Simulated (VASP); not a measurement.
# BeB3 (Fd-3m) in VASP: further runs, part 2 of 2

VASP 6.6.1.

### Step 4. Single point, PBE (random cell by space group and Wyckoff sites (Fd-3m, No. 227))

INCAR reads:

```
SYSTEM = BeB3
PREC = Accurate
ENCUT = 520
EDIFF = 1E-6
ISMEAR = 0
SIGMA = 0.1
LREAL = .FALSE.
LASPH = .TRUE.
NELM = 60
ALGO = Normal
ISIF = 2
LWAVE = .FALSE.
LCHARG = .FALSE.
GGA = PE
NBANDS = 21
```

KPOINTS reads:

```
regular mesh
0
G
  6 6 6
  0 0 0
```

POSCAR reads:

```
BeB3
1.0
    0.0000000000      2.9336361500      2.9336361500
    2.9336361500      0.0000000000      2.9336361500
    2.9336361500      2.9336361500      0.0000000000
Be B
2 6
Direct
    0.7500000000      0.7500000000      0.7500000000
    0.5000000000      0.5000000000      0.5000000000
    0.0000000000      0.0000000000      0.0000000000
    0.2500000000      0.2500000000      0.2500000000
    0.1250000000      0.1250000000      0.1250000000
    0.1250000000      0.1250000000      0.6250000000
    0.1250000000      0.6250000000      0.1250000000
    0.6250000000      0.1250000000      0.1250000000
```

Potentials or basis: VASP PAW PBE potentials, release 64 (Be, B).

On the command line:

```sh
> cat potpaw_PBE.64/Be/POTCAR potpaw_PBE.64/B/POTCAR > POTCAR
> mpirun -np 1 vasp_std > vasp.out
```

OUTCAR:

```text
SYSTEM = BeB3
   PREC = Accurate
   ENCUT = 520
   EDIFF = 1E-6
   ISMEAR = 0
   LREAL = .FALSE.
   LASPH = .TRUE.
   NELM = 60
   ISIF = 2
   GGA = PE

 ion  position               nearest neighbor table
   1  0.750  0.750  0.750-
   2  0.500  0.500  0.500-
   3  0.000  0.000  0.000-   5 1.27   6 1.27   7 1.27   8 1.27
   4  0.250  0.250  0.250-   5 1.27   6 1.27   7 1.27   8 1.27
   5  0.125  0.125  0.125-   3 1.27   4 1.27   6 2.07   7 2.07   8 2.07   6 2.07   7 2.07   8 2.07

[... 592 lines left out ...]
  Total       57.6100455     57.6100455     57.6100455     -0.0000000      0.0000000      0.0000000
  in kB     1827.9320985   1827.9320985   1827.9320985     -0.0000000      0.0000000      0.0000000
  external PRESSURE =    1827.9320985 kB  Pullay stress =       0.0000000 kB

 VOLUME and BASIS-vectors are now :
 -----------------------------------------------------------------------------
  energy-cutoff  :      520.00
  volume of cell :       50.50
      direct lattice vectors                 reciprocal lattice vectors
     0.000000000  2.933636150  2.933636150    -0.170436951  0.170436951  0.170436951
     2.933636150  0.000000000  2.933636150     0.170436951 -0.170436951  0.170436951
     2.933636150  2.933636150  0.000000000     0.170436951  0.170436951 -0.170436951

 POSITION                                       TOTAL-FORCE (eV/Angst)
 -----------------------------------------------------------------------------------
      4.40045      4.40045      4.40045         0.000000      0.000000      0.000000
      2.93364      2.93364      2.93364        -0.000000     -0.000000     -0.000000
      0.00000      0.00000      0.00000        -0.000000     -0.000000     -0.000000
      1.46682      1.46682      1.46682         0.000000      0.000000      0.000000
      0.73341      0.73341      0.73341        -0.000000     -0.000000     -0.000000
      2.20023      2.20023      0.73341        -0.000000     -0.000000     -0.000000
      2.20023      0.73341      2.20023        -0.000000     -0.000000     -0.000000
      0.73341      2.20023      2.20023        -0.000000     -0.000000     -0.000000
 -----------------------------------------------------------------------------------
    total drift:                                0.000000      0.000000      0.000000

  FREE ENERGIE OF THE ION-ELECTRON SYSTEM (eV)
  ---------------------------------------------------
  free  energy   TOTEN  =       -20.0817856057 eV

  energy  without entropy=      -20.0736269910  energy(sigma->0) =      -20.07770630
```

OSZICAR:

```text
N       E                     dE             d eps       ncg     rms          rms(c)
DAV:   1     0.708677003249E+02    0.70868E+02   -0.10939E+04   672   0.982E+02
DAV:   2    -0.337208596485E+02   -0.10459E+03   -0.99260E+02   862   0.218E+02
DAV:   3    -0.387615665178E+02   -0.50407E+01   -0.49705E+01   923   0.438E+01
DAV:   4    -0.387981575072E+02   -0.36591E-01   -0.36524E-01   747   0.377E+00
DAV:   5    -0.387984075927E+02   -0.25009E-03   -0.25006E-03   900   0.321E-01    0.190E+01
DAV:   6    -0.211148498979E+02    0.17684E+02   -0.28474E+01   713   0.308E+01    0.780E+00
DAV:   7    -0.201068292414E+02    0.10080E+01   -0.76157E+00   933   0.151E+01    0.334E+00
DAV:   8    -0.201148292733E+02   -0.80000E-02   -0.63822E-01   867   0.461E+00    0.125E+00
DAV:   9    -0.200895323412E+02    0.25297E-01   -0.18309E-01   790   0.241E+00    0.363E-01
DAV:  10    -0.200816734795E+02    0.78589E-02   -0.24145E-02   767   0.948E-01    0.666E-02
DAV:  11    -0.200819554141E+02   -0.28193E-03   -0.16469E-03   897   0.244E-01    0.583E-02
DAV:  12    -0.200817833174E+02    0.17210E-03   -0.54789E-04   826   0.132E-01    0.623E-03
DAV:  13    -0.200817855626E+02   -0.22452E-05   -0.26591E-05   787   0.313E-02    0.125E-03
DAV:  14    -0.200817856057E+02   -0.43100E-07   -0.38947E-07   503   0.404E-03
   1 F= -.20081786E+02 E0= -.20077706E+02  d E =-.815861E-02
```

stdout:

```text
POSCAR found type information on POSCAR BeB
 POSCAR found :  2 types and       8 ions
 scaLAPACK will be used
 LDA part: xc-table for (Slater+PW92), standard interpolation
 POSCAR, INCAR and KPOINTS ok, starting setup
 FFT: planning ... GRIDC
 FFT: planning ... GRID_SOFT
 FFT: planning ... GRID
 WAVECAR not read
 entering main loop
```

Wall time 16 s (1 thread of Intel Xeon Platinum 8488C (Sapphire Rapids), shared host); peak memory 0.17 GiB.

Results:

| Property | Result |
| --- | --- |
| Free energy | -20.0818 eV |
| Pressure | 182.8 GPa |
| Band gap on the k mesh | none (metal or under the smearing width) |

Caveat: the pressure on the cell as given is tens of GPa.

### Step 5. Single point, PBE (random cell by space group and Wyckoff sites (Fd-3m, No. 227))

INCAR reads:

```
  PREC = Accurate
  ENCUT = 520
  EDIFF = 1E-6
  ISMEAR = 0
  SIGMA = 0.1
  LREAL = F
  LASPH = T
  NELM = 60
  ALGO = Normal
  ISIF = 2
  LWAVE = F
  LCHARG = T
  GGA = PE
  LELF = T
  LVHAR = T
  NBANDS = 21
```

KPOINTS reads:

```
regular mesh
0
Gamma
  6 6 6
```

Edit POSCAR of step 4 so:

```diff
@@ -2,5 +2,5 @@
 1.0
-    0.0000000000      2.9336361500      2.9336361500
-    2.9336361500      0.0000000000      2.9336361500
-    2.9336361500      2.9336361500      0.0000000000
+    0.0000000000      3.6523812203      3.6523812203
+    3.6523812203      0.0000000000      3.6523812203
+    3.6523812203      3.6523812203      0.0000000000
 Be B
```

On the command line:

```sh
> cat potpaw_PBE.64/Be/POTCAR potpaw_PBE.64/B/POTCAR > POTCAR
> mpirun -np 1 vasp_std > vasp.out
```

Run time: 41 s. Hardware: 1 thread of Intel Xeon Platinum 8488C (Sapphire Rapids), shared host; peak memory 0.24 GiB.

It converged, with:

```yaml
Free_energy: -36.7606 eV
Pressure: 0.3 GPa
Band_gap_on_the_k_mesh: none (metal or under the smearing width)
```

Levels at points of the mesh, in eV from the Fermi level:
```tsv
k point	band 8	band 9	band 10	band 11	band 12	band 13	band 14	band 15
(0.00, 0.00, 0.00)	-5.18	-2.51	-0.75	-0.75	0.97	0.97	0.97	1.85
(0.50, 0.00, 0.00)	-3.50	-1.49	-0.95	-0.91	-0.91	0.98	0.98	3.17
(0.50, 0.50, 0.00)	-3.24	-1.85	-1.85	0.48	0.48	1.49	1.49	3.09
```

### Step 6. Relaxation of cell and atoms, PBE (random cell by space group and Wyckoff sites (Fd-3m, No. 227))

INCAR reads:

```
PREC     = Accurate       # precision mode
ENCUT    = 600            # plane-wave cutoff, eV
EDIFF    = 1E-6           # SCF threshold, eV
ISMEAR   = 0              # smearing method
SIGMA    = 0.1            # smearing width, eV
LREAL    = False          # projectors in reciprocal space
LASPH    = True           # aspherical terms in the spheres
NELM     = 80             # most SCF steps
ALGO     = Normal         # electronic algorithm
ISIF     = 3              # what is computed and relaxed
LWAVE    = False          # write WAVECAR
LCHARG   = False          # write CHGCAR
GGA      = PE             # functional
IBRION   = 2              # ionic algorithm
NSW      = 90             # ionic steps
EDIFFG   = -0.04          # ionic threshold
```

KPOINTS reads:

```
Automatic mesh
0
Gamma
  6 6 6
```

Edit POSCAR of step 5 so:

```diff
@@ -2,5 +2,5 @@
 1.0
-    0.0000000000      3.6523812203      3.6523812203
-    3.6523812203      0.0000000000      3.6523812203
-    3.6523812203      3.6523812203      0.0000000000
+    0.0000000000      2.9336361500      2.9336361500
+    2.9336361500      0.0000000000      2.9336361500
+    2.9336361500      2.9336361500      0.0000000000
 Be B
```

Potentials or basis: VASP PAW PBE potentials, release 64 (Be, B).

On the command line:

```sh
> cat potpaw_PBE.64/Be/POTCAR potpaw_PBE.64/B/POTCAR > POTCAR
> mpirun -np 1 vasp_std > vasp.out
```

OUTCAR:

```text
PREC = Accurate
   ENCUT = 600
   EDIFF = 1E-6
   ISMEAR = 0
   LREAL = False
   LASPH = True
   NELM = 80
   ISIF = 3
   GGA = PE
   IBRION = 2
   NSW = 90
   EDIFFG = -0.04

 ion  position               nearest neighbor table
   1  0.750  0.750  0.750-
   2  0.500  0.500  0.500-
   3  0.000  0.000  0.000-   5 1.27   6 1.27   7 1.27   8 1.27
   4  0.250  0.250  0.250-   5 1.27   6 1.27   7 1.27   8 1.27
   5  0.125  0.125  0.125-   3 1.27   4 1.27   6 2.07   7 2.07   8 2.07   6 2.07   7 2.07   8 2.07

   6  0.125  0.125  0.625-   3 1.27   4 1.27   5 2.07   5 2.07   7 2.07   8 2.07   7 2.07   8 2.07

   7  0.125  0.625  0.125-   3 1.27   4 1.27   5 2.07   6 2.07   5 2.07   6 2.07   8 2.07   8 2.07

   8  0.625  0.125  0.125-   3 1.27   4 1.27   5 2.07   6 2.07   7 2.07   5 2.07   6 2.07   7 2.07

  LATTYP: Found a face centered cubic cell.
 ALAT       =     5.8672723000

  Lattice vectors:

 A1 = (   0.0000000000,   2.9336361500,   2.9336361500)
 A2 = (   2.9336361500,   0.0000000000,   2.9336361500)
 A3 = (   2.9336361500,   2.9336361500,   0.0000000000)

Analysis of symmetry for initial positions (statically):
=====================================================================
 Subroutine PRICEL returns:
 Original cell was already a primitive cell.

 Routine SETGRP: Setting up the symmetry group for a
 face centered cubic supercell.

 Subroutine GETGRP returns: Found 48 space group operations
 (whereof 24 operations were pure point group operations)
[... 159 lines left out ...]
   NGX = 17   NGY = 17   NGZ = 17

--------------------------------------- Ionic step        1  -------------------------------------------

 number of electron      22.0000000 magnetization

 Free energy of the ion-electron system (eV)
  ---------------------------------------------------
  ext. energy  EPLUGINS =         0.00000000
  ---------------------------------------------------
  free energy    TOTEN  =       -20.09574841 eV

  energy without entropy =      -20.08758621  energy(sigma->0) =      -20.09166731

 E-fermi :   8.4768     XC(G=0): -11.8072

 val. band max:        8.4366724114   @ k =   0.1667   0.0000   0.0000
 cond. band min:       8.5240620193   @ k =  -0.3333   0.5000   0.1667
 fundamental gap:      0.0873896079
 Fermi energy:         8.4768050655

 k-point     1 :       0.0000    0.0000    0.0000
  band No.  band energies     occupation
      1      -8.3770      2.00000
      2      -3.0251      2.00000
      3      -0.5623      2.00000
      4      -0.5622      2.00000
      5      -0.5622      2.00000
      6       1.3729      2.00000
[... 460 lines left out ...]
--------------------------------------- Ionic step        5  -------------------------------------------

 number of electron      21.9999999 magnetization

 Free energy of the ion-electron system (eV)
  ---------------------------------------------------
  ext. energy  EPLUGINS =         0.00000000
  ---------------------------------------------------
  free energy    TOTEN  =       -36.74614837 eV

  energy without entropy =      -36.73845239  energy(sigma->0) =      -36.74230038

 E-fermi :   3.0109     XC(G=0):  -9.4054

 val. band max:        2.8708219046   @ k =   0.5000   0.3333   0.0000
 cond. band min:       3.0329721283   @ k =   0.5000   0.1667   0.0000
 fundamental gap:      0.1621502237
 Fermi energy:         3.0109492148

 k-point     1 :       0.0000    0.0000    0.0000
  band No.  band energies     occupation
      1      -9.3793      2.00000
      2      -6.0734      2.00000
      3      -3.0999      2.00000
      4      -3.0999      2.00000
      5      -3.0999      2.00000
      6      -2.1767      2.00000
[... 328 lines left out ...]
  FREE ENERGIE OF THE ION-ELECTRON SYSTEM (eV)
  ---------------------------------------------------
  free  energy   TOTEN  =       -36.7461483715 eV

  energy  without entropy=      -36.7384523928  energy(sigma->0) =      -36.74230038

 reached required accuracy - stopping structural energy minimisation
```

OSZICAR:

```text
N       E                     dE             d eps       ncg     rms          rms(c)
DAV:   1     0.886915505376E+02    0.88692E+02   -0.12087E+04   512   0.143E+03
DAV:   2    -0.331213280124E+02   -0.12181E+03   -0.11922E+03   704   0.275E+02
DAV:   3    -0.387773530605E+02   -0.56560E+01   -0.56312E+01   760   0.599E+01
[... 48 lines left out ...]
DAV:   2    -0.367463876125E+02    0.13708E-02   -0.40107E-03   632   0.377E-01    0.976E-02
DAV:   3    -0.367461808434E+02    0.20677E-03   -0.11018E-03   688   0.177E-01    0.294E-02
DAV:   4    -0.367461620821E+02    0.18761E-04   -0.34071E-04   680   0.791E-02    0.156E-02
DAV:   5    -0.367461481066E+02    0.13975E-04   -0.83946E-05   680   0.428E-02    0.346E-03
DAV:   6    -0.367461483715E+02   -0.26484E-06   -0.31506E-06   552   0.116E-02
   5 F= -.36746148E+02 E0= -.36742300E+02  d E =-.166504E+02
```

Run time: 94 s. Hardware: 1 thread of Intel Xeon Platinum 8488C (Sapphire Rapids), shared host; peak memory 0.2 GiB.

Results:

```
Free energy                            : -36.7461 eV
Relaxed volume                         : 12.15 Å³/atom
Relaxed cell                           : a = 5.161 Å, b = 5.161 Å, c = 5.161 Å, α = 60.00°, β = 60.00°, γ = 60.00°
Space group after relaxing (to 0.05 Å) : Fd-3m (No. 227)
Energy gained by relaxing              : 2081.3 meV/atom
Ionic steps                            : 5
Pressure after relaxing                : 0.5 GPa
Band gap on the k mesh                 : none (metal or under the smearing width)
```

The path:
```
step  energy change (eV)  largest force (eV/Å)  pressure (GPa)  volume (Å³)
   1              0.0000                0.0000          182.75        50.50
   2            -15.2564                0.0000          -14.58       123.50
   3            -16.6252                0.0000            2.94        94.82
   4            -16.6499                0.0000           -0.61        98.37
   5            -16.6504                0.0000            0.51        97.20
```

Final structure:
```
Be B
1.0
     0.00000    3.64933    3.64933
     3.64933    0.00000    3.64933
     3.64933    3.64933    0.00000
Be B
2 6
Direct
  0.75000 0.75000 0.75000
  0.50000 0.50000 0.50000
  0.00000 0.00000 0.00000
  0.25000 0.25000 0.25000
  0.12500 0.12500 0.12500
  0.12500 0.12500 0.62500
  0.12500 0.62500 0.12500
  0.62500 0.12500 0.12500
```

Caveat: the volume moved by over 15 % at a fixed basis, so the end points are rough.

### Step 7. Summary

| task | cell | k mesh | cutoff (eV) | gap on the mesh (eV) | pressure (GPa) |
| --- | --- | --- | --- | --- | --- |
| single point | random cell by space group and Wyckoff sites (Fd-3m, No. 227) | 10 × 10 × 10 | 520 | none | 0.0 |
| relaxation of cell and atoms | relaxed from: random cell by space group and Wyckoff sites (Fd-3m, No. 227) | 10 × 10 × 10 | 600 | none | 0.0 |
| single point | random cell by space group and Wyckoff sites (Fd-3m, No. 227) | 6 × 6 × 6 | 520 | none | 0.3 |
| relaxation of cell and atoms | relaxed from: random cell by space group and Wyckoff sites (Fd-3m, No. 227) | 6 × 6 × 6 | 600 | none | 0.5 |

Alike in all rows: level PBE; potentials or basis VASP PAW PBE potentials, release 64 (Be, B); no spin polarisation; smearing gaussian 0.1 eV.

Caveats: the volume moved by over 15 % at a fixed basis, so the end points are rough (some runs).

Absolute energies hang on the potentials; compare differences alone.
